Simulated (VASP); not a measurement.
A cell of SrTe (rock salt) near equilibrium:

```xyz
2
Lattice="0.0000 3.3618 3.3618 3.3618 0.0000 3.3618 3.3618 3.3618 0.0000" Properties=species:S:1:pos:R:3 pbc="T T T"
Sr     0.0000     0.0000     0.0000
Te     3.3618     3.3618     3.3618
```

Calculation: PBE GGA, VASP's PBE PAW potentials (set 64) (plane waves; VASP).

Unless said otherwise, spin-orbit coupling is left out, though it shifts the bands of the heavy elements here.

| run | ΔE (meV/atom) | σxx | σyy | σzz | largest shear component, with its sign (GPa) | largest force (eV/Å) | gap (eV) |
|---|---|---|---|---|---|---|---|
| as it is | 0.0 | 0.01 | 0.01 | 0.01 | 0.00 | 0.000 | 1.77 |
| after one change | 13.6 | 0.78 | -0.05 | -0.05 | 0.00 | 0.373 | 1.80 |
Stress is in GPa, positive when the cell is compressed; gaps are those on the k-mesh, and 0.00 means metallic.

**Question.** What was changed between the two runs?
A) atom 2 (Te) moved by -0.200 Å along x
B) atom 2 (Te) moved by -0.150 Å along x
C) atom 2 (Te) moved by -0.150 Å along z
D) biaxial strain of +2.0 % in the xz plane

**Answer.** B, atom 2 (Te) moved by -0.150 Å along x

The compound is SrTe in the rock salt structure.
